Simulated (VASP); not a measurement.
Data:

```
CELL_PARAMETERS angstrom
     -0.04354     4.71182     4.71133
      4.66804     0.00024     4.66755
      2.33414     2.33414     0.00000
ATOMIC_POSITIONS crystal
  In 0.99639 0.00121 0.00239
  In 0.99639 0.50121 0.00239
  N  0.15727 0.11424 0.22849
  N  0.15727 0.61424 0.22849
  N  0.59870 0.13376 0.26754
  N  0.59870 0.63376 0.26754
  Al 0.49763 0.00079 0.00158
  Al 0.49763 0.50079 0.00158
```

The numbers are results of PBEsol GGA, VASP's PBE PAW potentials (set 64) (plane waves; VASP), not measurements. Run with 520 eV cut-off, 5×5×9 Γ-centred mesh, tetrahedra with Blöchl corrections, potentials In_d N Al.

The cores are frozen, which limits the accuracy of field gradients.

Task: Give the principal components of the electric field gradient (V/Å²) and the asymmetry η at each nucleus.

Result: 
```csv
atom,Vxx,Vyy,Vzz,η
In1,-7.0,-6.9,13.9,0.01
In2,-7.0,-6.9,13.9,0.01
N3,1.0,1.0,-2.0,0.01
N4,1.0,1.0,-2.0,0.01
N5,-9.3,-9.2,18.5,0.00
N6,-9.3,-9.2,18.5,0.00
Al7,5.5,5.5,-11.0,0.00
Al8,5.5,5.5,-11.0,0.00
```

The structure was generated: Al2In2N4 was put into an ordered model structure (R3m), which need not be its known phase. It was relaxed first. Every atom lies on a threefold axis, so by symmetry Vxx = Vyy and η = 0; the small deviations from this are numerical noise.
